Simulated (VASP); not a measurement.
# LaBi (Fm-3m) in VASP: further runs

LaBi is run at these levels: r2SCAN; tasks: single point.

Everything below comes from runs of VASP 6.6.1. Logs are shortened: lines on timing, memory, paths and dates and some standing lists are left out, and cuts for length are marked.

## Step 1: The cell of the first run

The structure is cubic, space group Fm-3m (No. 225). Conventional cell: a = 6.629 Å, b = 6.629 Å, c = 6.629 Å, α = 90.00°, β = 90.00°, γ = 90.00°. Within 4.4 Å of La (site symmetry m-3m) lie 6 Bi at 3.31 Å. Bi (site symmetry m-3m) has 6 La at 3.31 Å within 4.4 Å.

## Step 2: Single point, r2SCAN

Input file POSCAR:

```
LaBi
1.0
    0.0000000000      3.3144306475      3.3144306475
    3.3144306475      0.0000000000      3.3144306475
    3.3144306475      3.3144306475      0.0000000000
La Bi
1 1
Direct
    0.0000000000      0.0000000000      0.0000000000
    0.5000000000      0.5000000000      0.5000000000
```

Input file INCAR.step1:

```
SYSTEM = LaBi
ALGO = Normal
EDIFF = 1E-4
ENCUT = 520
GGA = PE
ISMEAR = 1
LASPH = .TRUE.
LCHARG = .FALSE.
LREAL = .FALSE.
LWAVE = .TRUE.
NBANDS = 20
NELM = 60
PREC = Accurate
SIGMA = 0.05
```

Input file INCAR.step2:

```
SYSTEM = LaBi
ALGO = Normal
EDIFF = 1E-6
ENCUT = 520
ISIF = 2
ISMEAR = 1
ISTART = 1
LASPH = .TRUE.
LCHARG = .FALSE.
LMIXTAU = .TRUE.
LREAL = .FALSE.
LWAVE = .FALSE.
METAGGA = R2SCAN
NBANDS = 20
NELM = 60
PREC = Accurate
SIGMA = 0.05
```

Input file KPOINTS:

```
k-points
0
G
  7 7 7
  0 0 0
```

Potentials or basis: VASP PAW PBE potentials, release 64 (La, Bi_d).

Started as:

```
$ cat potpaw_PBE.64/La/POTCAR potpaw_PBE.64/Bi_d/POTCAR > POTCAR
$ cp INCAR.step1 INCAR
$ mpirun -np 1 vasp_std > vasp.out
$ cp INCAR.step2 INCAR
$ mpirun -np 1 vasp_std > vasp.out
```

OUTCAR:

```text
SYSTEM = LaBi
   EDIFF = 1E-6
   ENCUT = 520
   ISIF = 2
   ISMEAR = 1
   ISTART = 1
   LASPH = .TRUE.
   LREAL = .FALSE.
   METAGGA = R2SCAN
   NELM = 60
   PREC = Accurate

 ion  position               nearest neighbor table
   1  0.000  0.000  0.000-   2 3.31   2 3.31   2 3.31   2 3.31   2 3.31   2 3.31
   2  0.500  0.500  0.500-   1 3.31   1 3.31   1 3.31   1 3.31   1 3.31   1 3.31

  LATTYP: Found a face centered cubic cell.
 ALAT       =     6.6288612950

  Lattice vectors:

 A1 = (   0.0000000000,   3.3144306475,   3.3144306475)
 A2 = (   3.3144306475,   0.0000000000,   3.3144306475)
 A3 = (   3.3144306475,   3.3144306475,   0.0000000000)

Analysis of symmetry for initial positions (statically):
=====================================================================
 Subroutine PRICEL returns:
 Original cell was already a primitive cell.

 Routine SETGRP: Setting up the symmetry group for a
 face centered cubic supercell.

 Subroutine GETGRP returns: Found 48 space group operations
 (whereof 48 operations were pure point group operations)
 out of a pool of 48 trial point group operations.

The static configuration has the point symmetry O_h .

Analysis of symmetry for dynamics (positions and initial velocities):
=====================================================================
 Subroutine PRICEL returns:
 Original cell was already a primitive cell.

 Routine SETGRP: Setting up the symmetry group for a
 face centered cubic supercell.

 Subroutine GETGRP returns: Found 48 space group operations
 (whereof 48 operations were pure point group operations)
 out of a pool of 48 trial point group operations.

The dynamic configuration has the point symmetry O_h .

 Subroutine INISYM returns: Found 48 space group operations
 (whereof 48 operations are pure point group operations),
 and found     1 'primitive' translations

----------------------------------------------------------------------------------------

                                     Primitive cell

  volume of cell :      72.8210

  direct lattice vectors                    reciprocal lattice vectors
     0.000000000  3.314430648  3.314430648    -0.150855472  0.150855472  0.150855472
     3.314430648  0.000000000  3.314430648     0.150855472 -0.150855472  0.150855472
     3.314430648  3.314430648  0.000000000     0.150855472  0.150855472 -0.150855472

  length of vectors
     4.687312773  4.687312773  4.687312773     0.261289342  0.261289342  0.261289342

  position of ions in fractional coordinates (direct lattice)
     0.000000000  0.000000000  0.000000000
     0.500000000  0.500000000  0.500000000

  ion indices of the primitive-cell ions
   primitive index   ion index
                 1           1
                 2           2

----------------------------------------------------------------------------------------

 KPOINTS: k-points

Automatic generation of k-mesh.
 Grid dimensions read from file:
 generate k-points for:    7    7    7

 Generating k-lattice:

  Cartesian coordinates                     Fractional coordinates (reciprocal lattice)
    -0.021550782  0.021550782  0.021550782     0.142857143  0.000000000  0.000000000
     0.021550782 -0.021550782  0.021550782     0.000000000  0.142857143  0.000000000
     0.021550782  0.021550782 -0.021550782     0.000000000  0.000000000  0.142857143

  Length of vectors
     0.037327049  0.037327049  0.037327049

  Shift w.r.t. Gamma in fractional coordinates (k-lattice)
     0.000000000  0.000000000  0.000000000

 Subroutine IBZKPT returns following result:
 ===========================================

 Found     20 irreducible k-points:

 Following reciprocal coordinates:
            Coordinates               Weight
  0.000000  0.000000  0.000000      1.000000
  0.142857  0.000000  0.000000      8.000000
  0.285714  0.000000  0.000000      8.000000
  0.428571  0.000000  0.000000      8.000000
  0.142857  0.142857  0.000000      6.000000
  0.285714  0.142857  0.000000     24.000000
[... 12 lines left out ...]
 -0.428571  0.428571  0.142857     24.000000
 -0.285714  0.428571  0.142857     24.000000
   k-points           NKPTS =     20   k-points in BZ     NKDIM =     20   number of bands    NBANDS=     20
   number of dos      NEDOS =    301   number of ions     NIONS =      2
   total plane-waves  NPLWV =  46656
   dimension x,y,z NGX =    36 NGY =   36 NGZ =   36
   dimension x,y,z NGXF=    72 NGYF=   72 NGZF=   72
   ions per type =               1   1
   NGX,Y,Z   is equivalent  to a cutoff of  12.77, 12.77, 12.77 a.u.
   NGXF,Y,Z  is equivalent  to a cutoff of  25.54, 25.54, 25.54 a.u.
 SYSTEM =  LaBi
   PREC   = accura    normal or accurate (medium, high low for compatibility)
   ISTART =      1    job   : 0-new  1-cont  2-samecut
   ICHARG =      0    charge: 1-file 2-atom 10-const
   ISPIN  =      1    spin polarized calculation?
   LNONCOLLINEAR =      F non collinear calculations
   LSORBIT =      F    spin-orbit coupling
   LASPH  =      T    aspherical Exc in radial PAW
   ENCUT  =  520.0 eV  38.22 Ry    6.18 a.u.   8.72  8.72  8.72*2*pi/ulx,y,z
   NELM   =     60;   NELMIN=  2; NELMDL=  0     # of ELM steps
   EDIFF  = 0.1E-05   stopping-criterion for ELM
   LREAL  =      F    real-space projection
   EDIFFG = 0.1E-04   stopping-criterion for IOM
   NSW    =      0    number of steps for IOM
   IBRION =     -1    ionic relax: 0-MD 1-quasi-New 2-CG
   NFREE  =      0    steps in history (QN), initial steepest desc. (CG)
   ISIF   =      2    stress and relaxation
   ISYM   =      2    0-nonsym 1-usesym 2-fastsym
   POTIM  = 0.5000    time-step for ionic-motion
   TEBEG  =    0.0;   TEEND  =   0.0 temperature during run
   PSTRESS=    0.0 pullay stress
   NELECT =      26.0000    total number of electrons
   NUPDOWN=      -1.0000    fix difference up-down
   EMIN   =  10.00;   EMAX   =-10.00  energy-range for DOS
   EFERMI =   0.00;   METHOD = LEGACY
   ISMEAR =     1;   SIGMA  =   0.05  broadening in eV -4-tet -1-fermi 0-gaus
   EFERMI_NEDOS =   21; number of points for ismear=-14 and -15
   IALGO  =     38    algorithm
   IMIX   =      4    mixing-type and parameters
     AMIX     =   0.40;   BMIX     =  1.00
     AMIX_MAG =   1.60;   BMIX_MAG =  1.00
  volume/ion in A,a.u.               =      36.41       245.71
  Fermi-wavevector in a.u.,A,eV,Ry     =   1.161396  2.194720 18.352093  1.348841
  Thomas-Fermi vector in A             =   2.297968
   LORBIT       =      0    0 simple, 1 ext, 2 COOP (PROOUT), +10 PAW based schemes
   METAGGA = R2SCAN    functional components
   LHFCALC =     F    Hartree Fock is set to
   AEXX    =    0.0000 exact exchange contribution
   IVDW    =     0    specifies the selected vdW correction
   LEPSILON=     F    determine dielectric tensor
   LRPA    =     F    only Hartree local field effects (RPA)
 non-spin polarized calculation
 Methfessel and Paxton  Order N= 1 SIGMA  =   0.05
  energy-cutoff  :      520.00
  volume of cell :       72.82
 maximum number of plane-waves:      1988
   NGX = 17   NGY = 17   NGZ = 17

 number of electron      26.0000003 magnetization

 Free energy of the ion-electron system (eV)
  ---------------------------------------------------
  ext. energy  EPLUGINS =         0.00000000
  ---------------------------------------------------
  free energy    TOTEN  =       -90.88120116 eV

  energy without entropy =      -90.88095452  energy(sigma->0) =      -90.88111894

 E-fermi :   6.7059     XC(G=0): -10.0312

 val. band max:        6.7058874065   @ k =   0.4286   0.4286   0.0000
 cond. band min:       6.8657404689   @ k =   0.0000   0.0000   0.0000
 fundamental gap:      0.1598530624
 Fermi energy:         6.7058882756

 k-point     1 :       0.0000    0.0000    0.0000
  band No.  band energies     occupation
      1     -27.3538      2.00000
      2     -15.5230      2.00000
      3     -15.5230      2.00000
      4     -15.4691      2.00000
      5     -15.4690      2.00000
      6     -15.4690      2.00000
[... 12 lines left out ...]
     19       8.7766      0.00000
     20       9.1108      0.00000

 k-point     2 :       0.1429    0.0000    0.0000
  band No.  band energies     occupation
      1     -27.3510      2.00000
      2     -15.5269      2.00000
      3     -15.5269      2.00000
      4     -15.4690      2.00000
      5     -15.4680      2.00000
      6     -15.4680      2.00000
[... 12 lines left out ...]
     19       8.9443      0.00000
     20       9.1131      0.00000

 k-point     3 :       0.2857    0.0000    0.0000
  band No.  band energies     occupation
      1     -27.3446      2.00000
      2     -15.5358      2.00000
      3     -15.5358      2.00000
      4     -15.4690      2.00000
      5     -15.4653      2.00000
      6     -15.4653      2.00000
[... 12 lines left out ...]
     19       9.0331      0.00000
     20       9.1179      0.00000

 k-point     4 :       0.4286    0.0000    0.0000
  band No.  band energies     occupation
      1     -27.3394      2.00000
      2     -15.5431      2.00000
      3     -15.5431      2.00000
      4     -15.4690      2.00000
      5     -15.4629      2.00000
      6     -15.4629      2.00000
[... 12 lines left out ...]
     19       9.0740      0.00000
     20       9.1219      0.00000

 k-point     5 :       0.1429    0.1429    0.0000
  band No.  band energies     occupation
      1     -27.3501      2.00000
      2     -15.5317      2.00000
      3     -15.5220      2.00000
      4     -15.4698      2.00000
      5     -15.4672      2.00000
      6     -15.4672      2.00000
[... 12 lines left out ...]
     19       8.9437      0.00000
     20       9.1544      0.00000
[... 261 lines left out ...]
      6     -15.4624      2.00000
[... 12 lines left out ...]
     19       9.0461      0.00000
     20       9.1215      0.00000

 k-point    18 :      -0.4286    0.2857    0.1429
  band No.  band energies     occupation
      1     -27.3374      2.00000
      2     -15.5379      2.00000
      3     -15.5251      2.00000
      4     -15.4674      2.00000
      5     -15.4639      2.00000
      6     -15.4601      2.00000
[... 12 lines left out ...]
     19       9.0646      0.00000
     20       9.0974      0.00000

 k-point    19 :      -0.4286    0.4286    0.1429
  band No.  band energies     occupation
      1     -27.3366      2.00000
      2     -15.5282      2.00000
      3     -15.5155      2.00000
      4     -15.4703      2.00000
      5     -15.4609      2.00000
      6     -15.4579      2.00000
[... 12 lines left out ...]
     19       9.0620      0.00000
     20       9.1347      0.00000

 k-point    20 :      -0.2857    0.4286    0.1429
  band No.  band energies     occupation
      1     -27.3360      2.00000
      2     -15.5343      2.00000
      3     -15.5152      2.00000
      4     -15.4671      2.00000
      5     -15.4639      2.00000
      6     -15.4579      2.00000
[... 12 lines left out ...]
     19       9.0640      0.00000
     20       9.0926      0.00000

------------------------ aborting loop because EDIFF is reached ----------------------------------------

  FORCE on cell =-STRESS in cart. coord.  units (eV):
  Direction    XX          YY          ZZ          XY          YZ          ZX
  --------------------------------------------------------------------------------------
  -------------------------------------------------------------------------------------
  Total        0.2999425      0.2999425      0.2999425     -0.0000000      0.0000000      0.0000000
  in kB        6.5992082      6.5992082      6.5992082     -0.0000000      0.0000000      0.0000000
  external PRESSURE =       6.5992082 kB  Pullay stress =       0.0000000 kB

 VOLUME and BASIS-vectors are now :
 -----------------------------------------------------------------------------
  energy-cutoff  :      520.00
  volume of cell :       72.82
      direct lattice vectors                 reciprocal lattice vectors
     0.000000000  3.314430648  3.314430648    -0.150855472  0.150855472  0.150855472
     3.314430648  0.000000000  3.314430648     0.150855472 -0.150855472  0.150855472
     3.314430648  3.314430648  0.000000000     0.150855472  0.150855472 -0.150855472

 POSITION                                       TOTAL-FORCE (eV/Angst)
 -----------------------------------------------------------------------------------
      0.00000      0.00000      0.00000         0.000000     -0.000000      0.000000
      3.31443      3.31443      3.31443         0.000000      0.000000      0.000000
 -----------------------------------------------------------------------------------
    total drift:                                0.000000     -0.000000      0.000000

  FREE ENERGIE OF THE ION-ELECTRON SYSTEM (eV)
  ---------------------------------------------------
  free  energy   TOTEN  =       -90.8812011579 eV

  energy  without entropy=      -90.8809545163  energy(sigma->0) =      -90.88111894
```

It took 4.2 min on 1 thread of Intel Xeon 8259CL, shared host; peak memory 0.24 GiB.

What came out:

| Property | Result |
| --- | --- |
| Free energy | -90.8812 eV |
| Pressure | 0.7 GPa |
| Band gap on the k mesh | zero (bands 13 and 14 overlap by 0.16 eV) |

Caveat: the PAW data sets were made with another functional, which shifts forces and pressure a little; spin-orbit coupling is left out, which moves the levels of the heavy elements.

[end of part 1 of 2]

The gap in the log of VASP goes by the Fermi energy; the results here count the filled bands.